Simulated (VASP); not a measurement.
# GaN in VASP: how settings move the PBE single point

The PBE single point of rocksalt GaN, under +3.0 % biaxial strain in x and y, free along z is repeated with altered inputs. Which of them can be trusted? This is a trial cell built on a prototype, not taken from a measured structure, and it needn't be the compound's ground state.

Code: VASP 6.6.1. PAW datasets, plane waves. No spin polarisation (in the reference) and no zero-point or thermal motion; the cell was built from a prototype and may be hypothetical.

## (1) The structure to begin with

The cell comes from an earlier relaxation with r2SCAN in another program, then strained, with the atoms relaxed again. Some of the altered inputs switch spin polarisation on.

Space group I4/mmm (No. 139), tetragonal; a = 3.071 Å, c = 4.103 Å in the conventional setting, 9.68 Å³ an atom. Near Ga stand 6 N at 2.05–2.17 Å; near N stand 6 Ga at 2.05–2.17 Å.

As a file:

```
CELL_PARAMETERS angstrom
0.00000 2.17177 2.05128
2.17177 0.00000 2.05128
2.17177 2.17177 0.00000
ATOMIC_POSITIONS crystal
Ga 0.00000 0.00000 0.00000
N 0.50000 0.50000 0.50000
```

## (2) The reference run

Contents of INCAR:

```
ENCUT = 520.000000
SIGMA = 0.020000
EDIFF = 1.00e-07
GGA = PE
PREC = Accurate
IBRION = -1
ISIF = 2
ISMEAR = -1
NBANDS = 16
NELM = 120
NSW = 0
LASPH = .TRUE.
LCHARG = .FALSE.
LWAVE = .FALSE.
LREAL = .FALSE.
```

Contents of KPOINTS:

```
KPOINTS created by Atomic Simulation Environment
0
Gamma
10 10 10
0 0 0
```

Contents of POSCAR:

```
Ga N
 1.0000000000000000
     0.0000000000000000    2.1717706912999999    2.0512806768999998
     2.1717706912999999    0.0000000000000000    2.0512806768999998
     2.1717706912999999    2.1717706912999999    0.0000000000000000
 Ga  N
   1   1
Cartesian
  0.0000000000000000  0.0000000000000000  0.0000000000000000
  2.1717706912999999  2.1717706912999999  2.0512806768999998
```

A file KPOINTS_OPT adds named points for the levels; it doesn't enter the self-consistent loop.

Potentials: the recommended PBE PAW datasets, 18 valence electrons.

Command:

```bash
mpirun -np 1 vasp_std
```

The closing lines of the self-consistent loop in OSZICAR:

```text
DAV:  11    -0.111828994169E+02    0.94982E-05   -0.48489E-05  4192   0.832E-02    0.936E-03
DAV:  12    -0.111829012120E+02   -0.17951E-05   -0.33471E-06  4216   0.326E-02    0.407E-03
DAV:  13    -0.111829011250E+02    0.87040E-07   -0.29238E-07  3552   0.514E-03
   1 F= -.11182901E+02 E0= -.11182882E+02  d E =-.387465E-04
```

Run time: 16 s. Hardware: 1 MPI rank of Intel Xeon Platinum 8488C, shared host; peak memory 0.16 GiB.

Values of the reference: energy (σ→0) -11.1829 eV, pressure 2.85 GPa, gap on the mesh 0.14 eV.

## (3) Try 1

Contents of INCAR:

```
ENCUT = 520.000000
EDIFF = 1.00e-07
PREC = Accurate
IBRION = -1
ISIF = 2
NBANDS = 16
NSW = 0
LASPH = .TRUE.
LCHARG = .FALSE.
LWAVE = .FALSE.
LREAL = .FALSE.
METAGGA = TPSS
ISMEAR = 1
SIGMA = 0.3
NELM = 72
```

KPOINTS is that of step 2.

POSCAR is that of step 2.

Command:

```bash
mpirun -np 1 vasp_std
```

Standard output, without the iteration lines:

```text
POSCAR found type information on POSCAR GaN
 POSCAR found :  2 types and       2 ions
 -----------------------------------------------------------------------------
|                                                                             |
|                                                                             |
|     You enforced a specific xc type in the INCAR file but a different       |
|     I HOPE YOU KNOW WHAT YOU ARE DOING!                                     |
|                                                                             |
 -----------------------------------------------------------------------------

 LDA part: xc-table for (None), standard interpolation
 POSCAR, INCAR and KPOINTS ok, starting setup
 FFT: planning ... GRIDC
 FFT: planning ... GRID_SOFT
 FFT: planning ... GRID
 WAVECAR not read
 entering main loop
```

OSZICAR:

```text
N       E                     dE             d eps       ncg     rms          rms(c)
DAV:   1     0.728550562687E+02    0.72855E+02   -0.94281E+03  3656   0.217E+03
DAV:   2    -0.128559930204E+02   -0.85711E+02   -0.79822E+02  3696   0.340E+02
DAV:   3    -0.179380510984E+02   -0.50821E+01   -0.50563E+01  4032   0.738E+01
DAV:   4    -0.179829433521E+02   -0.44892E-01   -0.44885E-01  4008   0.780E+00
DAV:   5    -0.179833932668E+02   -0.44991E-03   -0.44991E-03  4144   0.722E-01    0.600E+00
DAV:   6    -0.216386501541E+02   -0.36553E+01   -0.83807E+00  3744   0.394E+01    0.407E+00
DAV:   7    -0.212438355427E+02    0.39481E+00   -0.69636E-01  5096   0.121E+01    0.189E+00
DAV:   8    -0.211949384672E+02    0.48897E-01   -0.50042E-01  4552   0.101E+01    0.918E-01
DAV:   9    -0.211892412856E+02    0.56972E-02   -0.57260E-02  4104   0.363E+00    0.422E-01
DAV:  10    -0.211884474361E+02    0.79385E-03   -0.49201E-03  3704   0.577E-01    0.159E-01
DAV:  11    -0.211881717667E+02    0.27567E-03   -0.20480E-03  4416   0.586E-01    0.238E-02
DAV:  12    -0.211881862919E+02   -0.14525E-04   -0.15433E-04  3808   0.125E-01    0.231E-02
DAV:  13    -0.211881865027E+02   -0.21079E-06   -0.37768E-06  4056   0.226E-02    0.180E-02
DAV:  14    -0.211881843760E+02    0.21267E-05   -0.63853E-06  4464   0.426E-02    0.185E-03
DAV:  15    -0.211881849704E+02   -0.59447E-06   -0.37630E-07  3784   0.680E-03    0.397E-04
DAV:  16    -0.211881850576E+02   -0.87172E-07   -0.93428E-09  2048   0.106E-03
   1 F= -.21188185E+02 E0= -.21189416E+02  d E =0.369190E-02
```

From OUTCAR:

```text
k-points           NKPTS =    102   k-points in BZ     NKDIM =    102   number of bands    NBANDS=     16

   NELECT =      18.0000    total number of electrons

   dimension x,y,z NGX =    24 NGY =   24 NGZ =   24
   dimension x,y,z NGXF=    48 NGYF=   48 NGZF=   48

  energy-cutoff  :      520.00
  volume of cell :       19.35
      direct lattice vectors                 reciprocal lattice vectors
     0.000000000  2.171770691  2.051280677    -0.230226884  0.230226884  0.243750163
     2.171770691  0.000000000  2.051280677     0.230226884 -0.230226884  0.243750163
     2.171770691  2.171770691  0.000000000     0.230226884  0.230226884 -0.243750163

 k-points in reciprocal lattice and weights: KPOINTS created by Atomic Simulation Env
   0.00000000  0.00000000  0.00000000       0.001
   0.10000000  0.00000000  0.00000000       0.008
   0.20000000  0.00000000  0.00000000       0.008
   0.30000000 -0.00000000  0.00000000       0.008
   0.40000000 -0.00000000  0.00000000       0.008
   0.50000000  0.00000000  0.00000000       0.004
   0.10000000  0.10000000  0.00000000       0.002
   0.20000000  0.10000000  0.00000000       0.008
[... 94 more k-points ...]

 E-fermi :   7.6585

 k-point     1 :       0.0000    0.0000    0.0000
  band No.  band energies     occupation
      1      -9.9293      2.00000
      2      -6.5333      2.00000
      3      -6.5333      2.00000
      4      -6.5143      2.00000
      5      -6.4784      2.00000
      6      -6.3900      2.00000
      7       6.6549      2.00002
      8       7.2045      2.05411
      9       7.2045      2.05411
     10       9.4588     -0.00000
     11      22.1289      0.00000
     12      22.1289      0.00000
     13      22.5101      0.00000
     14      22.5102      0.00000
     15      22.5531      0.00000
     16      23.1548      0.00000

 k-point     2 :       0.1000    0.0000    0.0000
  band No.  band energies     occupation
      1      -9.7411      2.00000
      2      -6.5361      2.00000
      3      -6.5281      2.00000
      4      -6.5090      2.00000
      5      -6.4819      2.00000
      6      -6.4080      2.00000
      7       5.7130      2.00000
      8       6.9521      2.00432
      9       7.1955      2.05137
     10      10.4956     -0.00000
     11      19.6168      0.00000
     12      20.8434      0.00000
     13      21.8263      0.00000
     14      22.8321      0.00000
     15      23.2285      0.00000
     16      24.3512      0.00000

 k-point     3 :       0.2000    0.0000    0.0000
  band No.  band energies     occupation
      1      -9.1972      2.00000
      2      -6.5643      2.00000
      3      -6.5564      2.00000
      4      -6.5129      2.00000
      5      -6.4407      2.00000
      6      -6.4245      2.00000
      7       3.7141      2.00000
      8       7.0483      2.01431
      9       7.1808      2.04685
     10      11.8080     -0.00000
     11      17.5253      0.00000
     12      19.0427      0.00000
     13      20.4497      0.00000
     14      22.7633      0.00000
     15      24.5023      0.00000
     16      24.7814      0.00000

[... the tables of k-points 4 to 102 left out ...]

  Total       -0.4624022     -0.4624022      0.6889924      0.0000000      0.0000000      0.0000000
  in kB      -38.2866567    -38.2866567     57.0482040      0.0000000      0.0000000      0.0000000
  external PRESSURE =      -6.5083698 kB  Pullay stress =       0.0000000 kB

 POSITION                                       TOTAL-FORCE (eV/Angst)
 -----------------------------------------------------------------------------------
      0.00000      0.00000      0.00000        -0.000000      0.000000      0.000000
      2.17177      2.17177      2.05128         0.000000     -0.000000     -0.000000
 -----------------------------------------------------------------------------------
    total drift:                                0.000000     -0.000000      0.000000

  FREE ENERGIE OF THE ION-ELECTRON SYSTEM (eV)
  ---------------------------------------------------
  free  energy   TOTEN  =       -21.1881850576 eV

  energy  without entropy=      -21.1918769537  energy(sigma->0) =      -21.18941569
```

Wall time 86 s (1 MPI rank of Intel Xeon Platinum 8488C, shared host); peak memory 0.17 GiB.

Changed: METAGGA = TPSS, ISMEAR = 1, SIGMA = 0.3, NELM = 72. VASP runs to the end. Its total energy is on another scale than the reference's; the pressure goes from 2.8 to -0.7 GPa, the gap on the mesh goes from 0.14 to 0.31 eV. The functional is now TPSS, on datasets made with PBE. Methfessel–Paxton smearing doesn't suit an insulator: it can give occupations over two and under zero at the band edges, with a Fermi level inside a band. These settings are too coarse to quote the result as the crystal's.

## (4) Try 2

Contents of INCAR:

```
ENCUT = 520.000000
EDIFF = 1.00e-07
GGA = PE
PREC = Accurate
IBRION = -1
ISIF = 2
NBANDS = 16
NSW = 0
LASPH = .TRUE.
LCHARG = .FALSE.
LWAVE = .FALSE.
LREAL = .FALSE.
ISPIN = 2
MAGMOM = 3 3
ISMEAR = 0
SIGMA = 0.01
NELM = 87
```

KPOINTS is that of step 2.

POSCAR is that of step 2.

Command:

```bash
mpirun -np 1 vasp_std
```

Printed to the terminal (iteration lines stand in OSZICAR):

```text
POSCAR found type information on POSCAR GaN
 POSCAR found :  2 types and       2 ions
 LDA part: xc-table for (Slater+PW92), standard interpolation
 POSCAR, INCAR and KPOINTS ok, starting setup
 FFT: planning ... GRIDC
 FFT: planning ... GRID_SOFT
 FFT: planning ... GRID
 WAVECAR not read
 entering main loop
```

OSZICAR:

```text
N       E                     dE             d eps       ncg     rms          rms(c)
DAV:   1     0.819136173740E+02    0.81914E+02   -0.96347E+03  7384   0.215E+03
DAV:   2    -0.280218789231E+01   -0.84716E+02   -0.78773E+02  7568   0.325E+02
DAV:   3    -0.756108249812E+01   -0.47589E+01   -0.47274E+01  7520   0.654E+01
DAV:   4    -0.760531007549E+01   -0.44228E-01   -0.44218E-01  8224   0.664E+00
DAV:   5    -0.760580087745E+01   -0.49080E-03   -0.49080E-03  7736   0.641E-01    0.245E+01
DAV:   6    -0.105887533185E+02   -0.29830E+01   -0.43589E+00  8952   0.362E+01    0.965E+00
DAV:   7    -0.111813559363E+02   -0.59260E+00   -0.29276E-01  7648   0.541E+00    0.278E+00
DAV:   8    -0.111902087878E+02   -0.88529E-02   -0.13999E-02  7600   0.131E+00    0.108E+00
DAV:   9    -0.111827131595E+02    0.74956E-02   -0.79341E-03  7984   0.111E+00    0.417E-01
DAV:  10    -0.111829030406E+02   -0.18988E-03   -0.75873E-04  8560   0.397E-01    0.110E-01
DAV:  11    -0.111829130324E+02   -0.99918E-05   -0.14044E-04  8240   0.239E-01    0.407E-02
DAV:  12    -0.111829051523E+02    0.78800E-05   -0.36763E-05  8176   0.132E-01    0.150E-02
DAV:  13    -0.111828929827E+02    0.12170E-04   -0.64961E-06  8760   0.544E-02    0.585E-03
DAV:  14    -0.111828928170E+02    0.16571E-06   -0.53647E-07  7648   0.716E-03    0.219E-03
DAV:  15    -0.111828928590E+02   -0.41946E-07   -0.17661E-07  6672   0.406E-03
   1 F= -.11182893E+02 E0= -.11182893E+02  d E =-.364680E-16  mag=     0.0000
```

Parts of OUTCAR:

```text
k-points           NKPTS =    102   k-points in BZ     NKDIM =    102   number of bands    NBANDS=     16

   NELECT =      18.0000    total number of electrons

   dimension x,y,z NGX =    24 NGY =   24 NGZ =   24
   dimension x,y,z NGXF=    48 NGYF=   48 NGZF=   48

  energy-cutoff  :      520.00
  volume of cell :       19.35
      direct lattice vectors                 reciprocal lattice vectors
     0.000000000  2.171770691  2.051280677    -0.230226884  0.230226884  0.243750163
     2.171770691  0.000000000  2.051280677     0.230226884 -0.230226884  0.243750163
     2.171770691  2.171770691  0.000000000     0.230226884  0.230226884 -0.243750163

 k-points in reciprocal lattice and weights: KPOINTS created by Atomic Simulation Env
   0.00000000  0.00000000  0.00000000       0.001
   0.10000000  0.00000000  0.00000000       0.008
   0.20000000  0.00000000  0.00000000       0.008
   0.30000000 -0.00000000  0.00000000       0.008
   0.40000000 -0.00000000  0.00000000       0.008
   0.50000000  0.00000000  0.00000000       0.004
   0.10000000  0.10000000  0.00000000       0.002
   0.20000000  0.10000000  0.00000000       0.008
[... 94 more k-points ...]

 E-fermi :   7.6792

 k-point     1 :       0.0000    0.0000    0.0000
  band No.  band energies     occupation
      1      -9.4956      1.00000
      2      -6.4178      1.00000
      3      -6.4178      1.00000
      4      -6.3965      1.00000
      5      -6.3627      1.00000
      6      -6.2754      1.00000
      7       6.7246      1.00000
      8       7.2751      1.00000
      9       7.2751      1.00000
     10       9.5742      0.00000
     11      22.0623      0.00000
     12      22.0623      0.00000
     13      22.3137      0.00000
     14      22.3137      0.00000
     15      22.5072      0.00000
     16      23.6331      0.00000

 k-point     2 :       0.1000    0.0000    0.0000
  band No.  band energies     occupation
      1      -9.3061      1.00000
      2      -6.4199      1.00000
      3      -6.4124      1.00000
      4      -6.3915      1.00000
      5      -6.3660      1.00000
      6      -6.2928      1.00000
      7       5.8202      1.00000
      8       7.0247      1.00000
      9       7.2669      1.00000
     10      10.5678      0.00000
     11      19.6382      0.00000
     12      20.6938      0.00000
     13      21.7389      0.00000
     14      22.8645      0.00000
     15      23.1136      0.00000
     16      24.2247      0.00000

 k-point     3 :       0.2000    0.0000    0.0000
  band No.  band energies     occupation
      1      -8.7579      1.00000
      2      -6.4474      1.00000
      3      -6.4376      1.00000
      4      -6.3954      1.00000
      5      -6.3246      1.00000
      6      -6.3075      1.00000
      7       3.8526      1.00000
      8       7.1199      1.00000
      9       7.2546      1.00000
     10      11.8529      0.00000
     11      17.5315      0.00000
     12      18.8868      0.00000
     13      20.3159      0.00000
     14      22.8687      0.00000
     15      24.3879      0.00000
     16      24.6753      0.00000

[... the tables of k-points 4 to 102 left out ...]

  Total       -0.0673575     -0.0673575      1.1541083      0.0000000      0.0000000      0.0000000
  in kB       -5.5771626     -5.5771626     95.5595595      0.0000000      0.0000000      0.0000000
  external PRESSURE =      28.1350781 kB  Pullay stress =       0.0000000 kB

 POSITION                                       TOTAL-FORCE (eV/Angst)
 -----------------------------------------------------------------------------------
      0.00000      0.00000      0.00000        -0.000000      0.000000      0.000000
      2.17177      2.17177      2.05128         0.000000     -0.000000      0.000000
 -----------------------------------------------------------------------------------
    total drift:                                0.000000     -0.000000     -0.000000

  FREE ENERGIE OF THE ION-ELECTRON SYSTEM (eV)
  ---------------------------------------------------
  free  energy   TOTEN  =       -11.1828928590 eV

  energy  without entropy=      -11.1828928590  energy(sigma->0) =      -11.18289286
```

Wall time 39 s (1 MPI rank of Intel Xeon Platinum 8488C, shared host); peak memory 0.18 GiB.

Changed: ISPIN = 2, MAGMOM = 3 3, ISMEAR = 0, SIGMA = 0.01, NELM = 87. VASP runs to the end. Against the reference the energy moves by less than 0.1 meV/atom. The run starts with moments and ends with 0.00 μB a cell: no net moment is left.

[end of part 1 of 2]
